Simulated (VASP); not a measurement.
# Pd in VASP: electric field gradients with PBE

Aim: the electric field gradients of Pd with PBE.

All numbers are computed with VASP 6.6.1; they aren't measurements. Logs are shortened: lines on timing, memory, paths and dates and some standing lists are left out, and cuts for length are marked.

**1. The cell of the first run**

The cell holds a slab with vacuum, 7 atoms: a = 2.753 Å, b = 2.753 Å, c = 25.679 Å, α = 90.00°, β = 90.00°, γ = 90.00°.

**2. Electric field gradients, PBE**

INCAR reads:

```
SYSTEM = Pd
PREC = Accurate
ENCUT = 520
EDIFF = 1E-8
ISMEAR = -1
SIGMA = 0.05
LREAL = .FALSE.
LASPH = .TRUE.
NELM = 60
ALGO = Normal
ISIF = 2
LWAVE = .FALSE.
LCHARG = .FALSE.
GGA = PE
LEFG = .TRUE.
NBANDS = 44
```

KPOINTS reads:

```
regular mesh
0
G
  10 10 1
  0 0 0
```

POSCAR reads:

```
Pd
1.0
    2.7527666992      0.0000000000      0.0000000000
    0.0000000000      2.7527666992      0.0000000000
    0.0000000000      0.0000000000     25.6790000000
Pd
7
Direct
    0.0000000000      0.0000000000      0.7311637301
    0.5000000000      0.5000000000      0.6539737467
    0.0000000000      0.0000000000      0.5758012380
    0.5000000000      0.5000000000      0.5000000000
    0.0000000000      0.0000000000      0.4241987620
    0.5000000000      0.5000000000      0.3460262533
    0.0000000000      0.0000000000      0.2688362699
```

Potentials or basis: VASP PAW PBE potentials, release 64 (Pd).

The run is started by

```
$ cat potpaw_PBE.64/Pd/POTCAR > POTCAR
$ mpirun -np 1 vasp_std > vasp.out
```

OUTCAR:

```text
SYSTEM = Pd
   PREC = Accurate
   ENCUT = 520
   EDIFF = 1E-8
   ISMEAR = -1
   LREAL = .FALSE.
   LASPH = .TRUE.
   NELM = 60
   ISIF = 2
   GGA = PE

 ion  position               nearest neighbor table
   1  0.000  0.000  0.731-   2 2.78   2 2.78   2 2.78   2 2.78
   2  0.500  0.500  0.654-   1 2.78   1 2.78   1 2.78   1 2.78   3 2.80   3 2.80   3 2.80   3 2.80

   3  0.000  0.000  0.576-   4 2.75   4 2.75   4 2.75   4 2.75   2 2.80   2 2.80   2 2.80   2 2.80

   4  0.500  0.500  0.500-   3 2.75   5 2.75   3 2.75   5 2.75   3 2.75   5 2.75   3 2.75   5 2.75

   5  0.000  0.000  0.424-   4 2.75   4 2.75   4 2.75   4 2.75   6 2.80   6 2.80   6 2.80   6 2.80

   6  0.500  0.500  0.346-   7 2.78   7 2.78   7 2.78   7 2.78   5 2.80   5 2.80   5 2.80   5 2.80

   7  0.000  0.000  0.269-   6 2.78   6 2.78   6 2.78   6 2.78

  LATTYP: Found a simple tetragonal cell.
 ALAT       =     2.7527666992
 C/A-ratio  =     9.3284331024

  Lattice vectors:

 A1 = (   2.7527666992,   0.0000000000,   0.0000000000)
 A2 = (   0.0000000000,   2.7527666992,   0.0000000000)
 A3 = (   0.0000000000,   0.0000000000,  25.6790000000)

Analysis of symmetry for initial positions (statically):
=====================================================================
 Subroutine PRICEL returns:
 Original cell was already a primitive cell.

 Routine SETGRP: Setting up the symmetry group for a
 simple tetragonal supercell.

 Subroutine GETGRP returns: Found 16 space group operations
 (whereof 16 operations were pure point group operations)
 out of a pool of 16 trial point group operations.

The static configuration has the point symmetry D_4h.

Analysis of symmetry for dynamics (positions and initial velocities):
=====================================================================
 Subroutine PRICEL returns:
 Original cell was already a primitive cell.

 Routine SETGRP: Setting up the symmetry group for a
 simple tetragonal supercell.

 Subroutine GETGRP returns: Found 16 space group operations
[... 164 lines left out ...]
  band No.  band energies     occupation
      1      -4.0421      2.00000
      2      -3.3517      2.00000
      3      -2.5640      2.00000
      4      -2.4108      2.00000
      5      -2.1475      2.00000
      6      -2.1089      2.00000
[... 976 lines left out ...]
     43      11.1720      0.00000
     44      12.8163      0.00000

------------------------ aborting loop because EDIFF is reached ----------------------------------------

  FORCE on cell =-STRESS in cart. coord.  units (eV):
  Direction    XX          YY          ZZ          XY          YZ          ZX
  --------------------------------------------------------------------------------------
  -------------------------------------------------------------------------------------
  Total       -0.0025042     -0.0025042      1.0233474      0.0000000     -0.0000000      0.0000000
  in kB       -0.0206187     -0.0206187      8.4259091      0.0000000     -0.0000000      0.0000000
  external PRESSURE =       2.7948906 kB  Pullay stress =       0.0000000 kB

 VOLUME and BASIS-vectors are now :
 -----------------------------------------------------------------------------
  energy-cutoff  :      520.00
  volume of cell :      194.59
      direct lattice vectors                 reciprocal lattice vectors
     2.752766699  0.000000000  0.000000000     0.363270887  0.000000000  0.000000000
     0.000000000  2.752766699  0.000000000     0.000000000  0.363270887  0.000000000
     0.000000000  0.000000000 25.679000000     0.000000000  0.000000000  0.038942326

 POSITION                                       TOTAL-FORCE (eV/Angst)
 -----------------------------------------------------------------------------------
      0.00000      0.00000     18.77555         0.000000      0.000000     -0.011225
      1.37638      1.37638     16.79339        -0.000000     -0.000000      0.004936
      0.00000      0.00000     14.78600         0.000000      0.000000      0.300813
      1.37638      1.37638     12.83950        -0.000000      0.000000      0.000000
      0.00000      0.00000     10.89300        -0.000000     -0.000000     -0.300813
      1.37638      1.37638      8.88561        -0.000000     -0.000000     -0.004936
      0.00000      0.00000      6.90345        -0.000000      0.000000      0.011225
 -----------------------------------------------------------------------------------
    total drift:                                0.000000      0.000000      0.000000

  FREE ENERGIE OF THE ION-ELECTRON SYSTEM (eV)
  ---------------------------------------------------
  free  energy   TOTEN  =       -35.1426321734 eV

  energy  without entropy=      -35.0127598177  energy(sigma->0) =      -35.07769600

 Electric field gradients (V/A^2)
---------------------------------------------------------------------
 ion       V_xx      V_yy      V_zz      V_xy      V_xz      V_yz
---------------------------------------------------------------------
   1      11.127    11.127   -22.255     0.000     0.000    -0.000
   2      -2.543    -2.543     5.086    -0.000     0.000     0.000
   3       0.462     0.462    -0.923     0.000    -0.000    -0.000
   4      -2.136    -2.136     4.272     0.000     0.000    -0.000
   5       0.462     0.462    -0.923     0.000     0.000    -0.000
   6      -2.543    -2.543     5.086    -0.000     0.000    -0.000
   7      11.127    11.127   -22.255     0.000    -0.000    -0.000
---------------------------------------------------------------------

 Electric field gradients after diagonalization (V/A^2)
 (convention: |V_zz| > |V_xx| > |V_yy|)
----------------------------------------------------------------------
 ion       V_xx      V_yy      V_zz     asymmetry (V_yy - V_xx)/ V_zz
----------------------------------------------------------------------
   1      11.127    11.127   -22.255       0.000
   2      -2.543    -2.543     5.086       0.000
   3       0.462     0.462    -0.923       0.000
   4      -2.136    -2.136     4.272       0.000
   5       0.462     0.462    -0.923       0.000
   6      -2.543    -2.543     5.086       0.000
   7      11.127    11.127   -22.255       0.000
----------------------------------------------------------------------

           NMR quadrupolar parameters

 Cq : quadrupolar parameter    Cq=e*Q*V_zz/h
 eta: asymmetry parameters     (V_yy - V_xx)/ V_zz
 Q  : nuclear electric quadrupole moment in mb (millibarn)
----------------------------------------------------------------------
 ion       Cq(MHz)       eta       Q (mb)
----------------------------------------------------------------------
   1      -0.054       0.000       1.000
   2       0.012       0.000       1.000
   3      -0.002       0.000       1.000
   4       0.010       0.000       1.000
   5      -0.002       0.000       1.000
   6       0.012       0.000       1.000
   7      -0.054       0.000       1.000
----------------------------------------------------------------------
```

stdout:

```text
POSCAR found type information on POSCAR Pd
 POSCAR found :  1 types and       7 ions
 scaLAPACK will be used
 LDA part: xc-table for (Slater+PW92), standard interpolation
 POSCAR, INCAR and KPOINTS ok, starting setup
 FFT: planning ... GRIDC
 FFT: planning ... GRID_SOFT
 FFT: planning ... GRID
 WAVECAR not read
 entering main loop
ion   1

ion   2

ion   3

ion   4

ion   5

ion   6

ion   7
```

Wall time 5.2 min (1 thread of Intel Xeon Platinum 8259CL at 2.50GHz (Skylake/Cascade Lake), shared host); peak memory 0.33 GiB.

Results:

* Free energy: -35.1426 eV
* Largest force: 0.301 eV/Å
* Band gap on the k mesh: zero (band 35 reaches 3.46 eV, above the bottom of band 36 at 2.43 eV)

Forces in eV/Å, atoms in the order of the input:
```
Pd   0.000  0.000 -0.011
Pd   0.000  0.000  0.005
Pd   0.000  0.000  0.301
Pd   0.000  0.000  0.000
Pd   0.000  0.000 -0.301
Pd   0.000  0.000 -0.005
Pd   0.000  0.000  0.011
```

Electric field gradients, principal values (V/Å²):
| atom | least | middle | greatest (by size) |
| --- | --- | --- | --- |
| 1 Pd | 11.127 | 11.127 | -22.255 |
| 2 Pd | -2.543 | -2.543 | 5.086 |
| 3 Pd | 0.462 | 0.462 | -0.923 |
| 4 Pd | -2.136 | -2.136 | 4.272 |
| 5 Pd | 0.462 | 0.462 | -0.923 |
| 6 Pd | -2.543 | -2.543 | 5.086 |
| 7 Pd | 11.127 | 11.127 | -22.255 |

Caveat: without QUAD_EFG the Cq values of the log hold for a quadrupole moment of 1 mb, not for the nuclei.
